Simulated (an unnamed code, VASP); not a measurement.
## Cross-check of PbI2 (1T-PbI2, 1 layer) between VASP and the unnamed code

One calculation is typed for both programs; each brings its own data sets. How far apart do they land? Of the first pair: The structure shown is the start of the unnamed-code relaxation below; VASP solves that cell, so the two are compared at the walk's first step.

Main program and level: unnamed code; plane waves, with VASP 6.6.1 beside it; PBE.

**1. The structure**

The cell holds 3 atoms: 2 I and 1 Pb. Cell: a = 4.660 Å, b = 4.660 Å, c = 18.789 Å, α = 90.0°, β = 90.0°, γ = 120.0°. Vacuum lies along c.

Structure file:

```cif
data_structure
_symmetry_space_group_name_H-M 'P 1'
_symmetry_Int_Tables_number 1
_cell_length_a 4.6600
_cell_length_b 4.6600
_cell_length_c 18.7889
_cell_angle_alpha 90.000
_cell_angle_beta 90.000
_cell_angle_gamma 120.000
_cell_volume 353.35
loop_
_atom_site_label
_atom_site_type_symbol
_atom_site_fract_x
_atom_site_fract_y
_atom_site_fract_z
_atom_site_occupancy
I1 I 0.66667 0.33333 0.45240 1
I2 I 0.33333 0.66667 0.54760 1
Pb3 Pb 0.00000 0.00000 0.50000 1
```

**2. The unnamed code: relaxation, PBE**

The unnamed code runs on its default PAW (the set named soft_2) files.

The two programs are compared at the cell with which this relaxation starts, whose forces are those of its first step.

Contents of input.yaml:

```yaml
crystal:
  lattice:
    - [4.66, 0.0, 0.0]
    - [-2.33, 4.0356783816, 0.0]
    - [0.0, 0.0, 18.788854382]
  atoms:
    - { symbol: I, position: [0.6666666667, 0.3333333333, 0.4523958634] }
    - { symbol: Pb, position: [0.0, 0.0, 0.5] }
    - { symbol: I, position: [0.3333333333, 0.6666666667, 0.5476041366] }
kpoints:
  mp_grid: { grid: [6, 6, 1] }
hamiltonian:
  xc: pbe
scf:
  occupations: { method: fermi_dirac, width: 0.05 }
  convergence: { dr2_threshold: 1.0e-08 }
efield:
  axis: 3
  dipole_correction: true
  ramp_position: 0.97
  ramp_width: 0.04
relax:
  f_tol: 0.01
  cell: { fix: [c, alpha, beta] }
output:
  write_potential: true
  write_density: true
  volumetric_format: npy
```

Run with:

```console
$ dft run input.yaml --threads 4 --pin off --max-ram 8192MiB --backend cpu --events-out ev --progress --plain --runs-dir out
```

Numbers of over 12 decimals in the logs are rounded to 6 here.

Log:

```text
Warning: relax.cell: scf.convergence.dr2_threshold = 1e-8 eV is looser than the 3e-10 eV advised for a relaxation that steers and ends on the stress (1e-10 eV for each atom of the cell: 3). What an SCF threshold leaves in a stress goes as its square root, and in the free energy as the threshold itself, and one threshold admits the most on a small cell: [figures from the program's tests cut] Set scf.convergence.dr2_threshold to 3e-10 eV or tighter. The threshold is an SCF's pass mark: one that does not reach it within its budget of iterations ends unconverged, or closes short of it on a stop that the run arms, and scf.convergence.dr2_threshold's page says what that costs each kind of run
Engine: dft, x86_64-unknown-linux-gnu
Pseudopotentials: kind: paw
Pseudopotential: I, paw, valence charge 17, recommended cutoff 420 eV (normal), I.paw
Pseudopotential: Pb, paw, valence charge 14, recommended cutoff 420 eV (normal), Pb.paw
Functional definition: PBE
  parameter kappa = 0.804
  parameter beta = 0.066725
  exchange = pbe_x(kappa = kappa, mu = beta*pi^2/3)
  correlation = pbe_c(beta = beta)
Crystal: 3 atoms, lattice volume = 353.348 Å³
Basis set: ecut = 420 eV, 6921 PW (Γ), exchange–correlation on 64×64×256 points (8 copies of the dense FFT grid, shifted against one another)
Bands: 29, of which v1, the nominal top of the filled ones, is band 24 counted from 1 (23 counted from 0)
Symmetry: 6 space group operations
k-points: 7 of 36 (time reversal used)
Non-local potential: I, projectors of the file, l = 0: 2, l = 1: 2, l = 2: 2, l = 3: 2
Non-local potential: Pb, projectors of the file, l = 0: 2, l = 1: 2, l = 2: 2, l = 3: 2
PAW form: soft (Blöchl's): semilocal exchange-correlation on the pseudo side does not see the compensation charge
PAW one-centre angular grid: I, 590 points (default); XC on 64 Gauss nodes
PAW one-centre angular grid: Pb, 590 points (default); XC on 64 Gauss nodes
Initial density: superposition of atomic densities (neutral atoms: chi_scale 0, normalization atom), corrected by the library's trained network
Initial wavefunctions: pseudopotential atomic-orbital guess
Functional: x = pbe(κ = 0.804, μ = 0.219515), c = pbe(β = 0.066725)
SCF iter   1: F=—  HF=-26930.375490 eV  |F-HF|=—  |Δ(HF+E_count)|=         —  Δρ=1.20e-3  dr2=8.54e-3  ethr=1.77e-3  p=-0.000 e·Å  D=-1.63e-5 V/Å  ΔV_dip=0.00 eV  dr2_dipole=2.38e-7  V_vac-E_F(+/−)=3.79/3.79 eV  ⟨swp⟩=10.3  Hψ=1196  notcnv=0
efield: sawtooth ramp at fractional position 0.9700 (set: `efield.ramp_position`, or a place that a band, a saddle search or an elastic batch's reference lends), width 0.0400; the density the first Hamiltonian is built on has a dipole p = -0.000 e·Å; the dipole correction subtracts the counter field D = -1.63e-5 V/Å, which shifts the + side's vacuum level by +0.00 eV against the − side's; the planar-averaged density in the ramp window peaks in size at 1.4e-5 e/Å³
preconditioner: auto → Resta (q_TF=auto, 1.956 Å⁻¹)  ε∞=1.6  [insulator: Δε(μ)=1.590 eV  Ē_g=13.978 eV  σ=0.050 eV  W_gap=1.00  n_scr=52 (ndim 8)  ℏωp=10.5 eV  f_vac=0.710  D(μ)=0.00/eV (n_scr^D=0)  ε∞_Penn≈1.6  vacuum switching on, ρ_ref=1.4e-2 e/Å³]
SCF iter   2: F=—  HF=-26930.375030 eV  |F-HF|=—  |Δ(HF+E_count)|=   4.60e-4  Δρ=6.19e-4  dr2=1.80e-3  ethr=1.78e-5  p=0.000 e·Å  D=1.52e-4 V/Å  ΔV_dip=-0.00 eV  dr2_dipole=8.74e-7  V_vac-E_F(+/−)=3.78/3.78 eV  ⟨swp⟩=2.1  Hψ=461  notcnv=0  defer=2
SCF iter   3: F=—  HF=-26930.375773 eV  |F-HF|=—  |Δ(HF+E_count)|=   7.43e-4  Δρ=2.56e-4  dr2=3.62e-4  ethr=3.75e-6  p=-0.001 e·Å  D=-3.72e-4 V/Å  ΔV_dip=0.01 eV  dr2_dipole=6.09e-6  V_vac-E_F(+/−)=3.78/3.77 eV  ⟨swp⟩=2.3  Hψ=388  notcnv=0  defer=2
SCF iter   4: F=—  HF=-26930.375902 eV  |F-HF|=—  |Δ(HF+E_count)|=   1.29e-4  Δρ=9.39e-5  dr2=6.13e-5  ethr=7.54e-7  p=0.001 e·Å  D=4.75e-4 V/Å  ΔV_dip=-0.01 eV  dr2_dipole=8.42e-6  V_vac-E_F(+/−)=3.78/3.79 eV  ⟨swp⟩=3.0  Hψ=477  notcnv=0  defer=2
SCF iter   5: F=—  HF=-26930.375981 eV  |F-HF|=—  |Δ(HF+E_count)|=   7.85e-5  Δρ=6.20e-5  dr2=7.90e-5  ethr=1.28e-7  p=-0.001 e·Å  D=-6.34e-4 V/Å  ΔV_dip=0.01 eV  dr2_dipole=1.64e-5  V_vac-E_F(+/−)=3.79/3.78 eV  ⟨swp⟩=3.0  Hψ=374  notcnv=0  defer=2
SCF iter   6: F=—  HF=-26930.375973 eV  |F-HF|=—  |Δ(HF+E_count)|=   8.05e-6  Δρ=1.78e-5  dr2=1.76e-6  ethr=1.28e-7  p=0.000 e·Å  D=6.21e-5 V/Å  ΔV_dip=-0.00 eV  dr2_dipole=1.06e-7  V_vac-E_F(+/−)=3.79/3.79 eV  ⟨swp⟩=3.0  Hψ=313  notcnv=0  defer=2
[...]
Initial wavefunctions: pseudopotential atomic-orbital guess (no wavefunctions were taken with the density)
iter 1 solved again at ethr=1.61e-6 eV; its pass at ethr=3.10e-3 eV (dr2=7.74e-4 eV) is discarded
SCF iter   1: F=—  HF=-26934.235899 eV  |F-HF|=—  |Δ(HF+E_count)|=         —  Δρ=1.04e-4  dr2=8.49e-7  ethr=1.61e-6  p=-0.000 e·Å  D=-1.56e-6 V/Å  ΔV_dip=0.00 eV  dr2_dipole=2.46e-9  V_vac-E_F(+/−)=5.16/5.16 eV  ⟨swp⟩=3.0  Hψ=1597  notcnv=0
efield: sawtooth ramp at fractional position 0.9700 (set: `efield.ramp_position`, or a place that a band, a saddle search or an elastic batch's reference lends), width 0.0400; the density the first Hamiltonian is built on has a dipole p = -0.000 e·Å; the dipole correction subtracts the counter field D = -1.56e-6 V/Å, which shifts the + side's vacuum level by +0.00 eV against the − side's; the planar-averaged density in the ramp window peaks in size at 3.6e-6 e/Å³
eigensolver tolerance schedule: the retry pair's looser diagonalisation over-reported the residual by 909.73 of it (diagonalisation noise at 0.90 of the residual, at the tolerance the schedule requests for it); recorded, not acted on — ethr = c·dr2/N_el stays at c = 1.0e-1
preconditioner: auto → Resta (q_TF=auto, 1.955 Å⁻¹)  ε∞=1.6  [insulator: Δε(μ)=2.539 eV  Ē_g=13.150 eV  σ=0.050 eV  W_gap=1.00  n_scr=52 (ndim 8)  ℏωp=10.4 eV  f_vac=0.626  D(μ)=0.00/eV (n_scr^D=0)  ε∞_Penn≈1.6  vacuum switching on, ρ_ref=1.3e-2 e/Å³]
SCF iter   2: F=—  HF=-26934.238273 eV  |F-HF|=—  |Δ(HF+E_count)|=   2.37e-3  Δρ=5.18e-5  dr2=2.19e-7  ethr=1.77e-9  p=0.000 e·Å  D=1.47e-5 V/Å  ΔV_dip=-0.00 eV  dr2_dipole=5.05e-9  V_vac-E_F(+/−)=5.16/5.16 eV  ⟨swp⟩=3.0  Hψ=483  notcnv=0
SCF iter   3: F=—  HF=-26934.239498 eV  |F-HF|=—  |Δ(HF+E_count)|=   1.23e-3  Δρ=7.68e-6  dr2=3.20e-7  ethr=4.56e-10  p=-0.000 e·Å  D=-3.91e-5 V/Å  ΔV_dip=0.00 eV  dr2_dipole=1.08e-7  V_vac-E_F(+/−)=5.16/5.15 eV  ⟨swp⟩=3.0  Hψ=342  notcnv=0
SCF iter   4: F=—  HF=-26934.239547 eV  |F-HF|=—  |Δ(HF+E_count)|=   4.83e-5  Δρ=3.04e-6  dr2=3.01e-8  ethr=4.56e-10  p=0.000 e·Å  D=1.81e-5 V/Å  ΔV_dip=-0.00 eV  dr2_dipole=9.51e-9  V_vac-E_F(+/−)=5.15/5.16 eV  ⟨swp⟩=2.1  Hψ=245  notcnv=0
SCF iter   5: F=-26934.239564 eV  HF=-26934.239562 eV  |F-HF|=1.96e-6  |Δ(HF+E_count)|=   1.52e-5  Δρ=7.25e-7  dr2=8.33e-10  ethr=2.08e-11  p=0.000 e·Å  D=6.35e-6 V/Å  ΔV_dip=-0.00 eV  dr2_dipole=9.23e-11  V_vac-E_F(+/−)=5.15/5.16 eV  ⟨swp⟩=16.4  Hψ=1414  notcnv=0
SCF 10 converged in 5 iterations: F = -26934.239564 eV  dr2 = 8.33e-10
relax step  10: F+E_penalty+E_count = -26934.23956372 eV  Δ(F+E_penalty+E_count) = -6.190e-5 eV  max|allowed force component| = 2.288e-3 eV/Å  Δτ_max = 0.0000 Å  P = -0.003 GPa  Ω = 355.057 Å³  fix = [c, alpha, beta]  reactions: c -0.004 GPa  stress off target by 2.84e-3 GPa on what of the cell is left free  SCF on the basis re-selected at this cell (its energy is not comparable with the rows above)  (5 SCF iters)
basis re-selected at this cell: Δ(F+E_penalty+E_count) = -6.190e-5 eV, ΔP = -0.001 GPa vs the last step (what re-selecting the basis moved, of the pressure what is left beyond the Pulay correction that the steps carried, after the strain that the cell walked since its last selection, with what the two solves' SCF thresholds leave and, on support functions, any second-order correction that the steps lacked; it is no m [...]
WARN: The output density's exchange-correlation potential varies sharply where the density is thin. Do not read a vacuum level from v_tot or v_xc, or from such a field of the output density. On a cell that repeats whose density bears no net charge and no dipole along the vacuum's axis use v_es (v_loc + v_h of the components); under efield.dipole_correction with no amplitude use v_es + v_field, which holds any externa [...]
SCF converged after 5 iterations
Free energy (F): -26934.239564 eV
Harris-Foulkes:  -26934.239562 eV  (|F-HF|=1.96e-6)
Internal energy: -26934.239564 eV  (E = F + TS)
E sigma→0 (E₀):  -26934.239564 eV
Fermi energy:    -1.166172 eV
Dipole field:    D = -0.000003 V/Å  (p = -0.000007 e·Å, saw-weighted, corrected)
Work function:   Φ+ = 5.1550 eV   Φ− = 5.1550 eV
Levels:          The Fermi level and band energies are counted from a zero that moves with the ramp; work functions are not
--- Per-component energies (eV) ---
  E_band       = -1219.237350
  E_kinetic    = 662.249861
  E_local      = -22141.482019  (includes V_loc(G=0)·N_el)
  E_nonlocal   = 168.065762
  E_hartree    = 10821.331419
  E_xc         = -476.180833
  E_vxc        = -388.268111  (∫ρ·V_xc dr)
  E_paw        = -20034.953146  (= ΣΔE_a)
  E_vpaw       = -1162.467468  (= ΣTr[D̂ρ^β])
  E_aug_tail   = 0.000055  (compensation charges beyond the density's cutoff)
  E_efield     = 0.000000  (sawtooth field / dipole correction)
  E_vefield    = 0.000030  (∫n·V_field dr)
  E_ewald      = 4066.729338
  E_smearing   = -0.000000  (= −TS)
  E_closure    = -0.000000  (closes the sum)
  Σ components = -26934.239564   (vs F -26934.239564, Δ=0.00e0)
--- Forces (eV/Å), atoms counted from 1 ---
  atom   1  I      0.00000000     0.00000000     0.00228801
  atom   2  Pb    -0.00000000     0.00000000    -0.00005555
  atom   3  I      0.00000000    -0.00000000    -0.00223311
  max |Σ_I F_I| component: 6.52e-7 eV/Å
--- Stress (GPa, compression-positive) ---
       -0.002842       0.000000       0.000000
        0.000000      -0.002842       0.000000
        0.000000       0.000000      -0.003857
  P = ⅓ Tr σ = -0.0032 GPa (-0.032 kbar)
--- Band table (eV; the first three rows and the last of 7) ---
  k-point 0: bands = [... 20 lower, -3.2069, -2.9808, -2.9808, -2.8400, 0.0394, 0.9796, 0.9796, 3.2753, ... 1 higher]
  k-point 1: bands = [... 20 lower, -3.4930, -3.2630, -2.9452, -2.5025, 0.5270, 1.0946, 1.2102, 3.6630, ... 1 higher]
  k-point 2: bands = [... 20 lower, -3.8711, -3.1837, -3.0112, -2.7623, 0.7601, 1.5349, 1.7686, 3.6293, ... 1 higher]
  k-point 6: bands = [... 20 lower, -4.4333, -3.2325, -3.2325, -2.5641, 1.5281, 1.5281, 2.0090, 4.7300, ... 1 higher]
--- Relaxed structure (9 steps of the walk, 9 accepted, 1 SCFs on fresh bases) ---
  F+E_penalty+E_count = -26934.23956372 eV   max|allowed force component| = 2.288e-3 eV/Å   (the final SCF, on the basis selected at the relaxed cell)
  cell:  # Å, volume = 355.0572 Å³
    - [4.671256, 4.1656332375217517e-19, 0]
    - [-2.335628, 4.045427, 0]
    - [0, 0, 18.788854382]
  atoms:
    - { symbol: I, position: [0.666667, 0.333333, 0.400933] }
    - { symbol: Pb, position: [0, 0, 0.500000] }
    - { symbol: I, position: [0.333333, 0.666667, 0.599067] }
```

Wall time 23 s (4 threads of Intel Xeon Platinum 8259CL at 2.50GHz (Skylake/Cascade Lake), shared host); peak memory 0.71 GiB.

(Continued in part 2 of 2.)

[Lines on the potential files, build, host, timing and source positions are cut from VASP's logs without a mark.]

[Logs are printed without paths, hosts, clocks, repeated set-up lines and the standing remarks that a program may print on its own settings, such as how far it seeks lower states.]

[Hosts, paths, dates, database ids (printed as entryN), source tags and the programs' standing remarks are cut or masked in the printed files.]

[VASP runs that did not converge can be left out without a line of their own.]
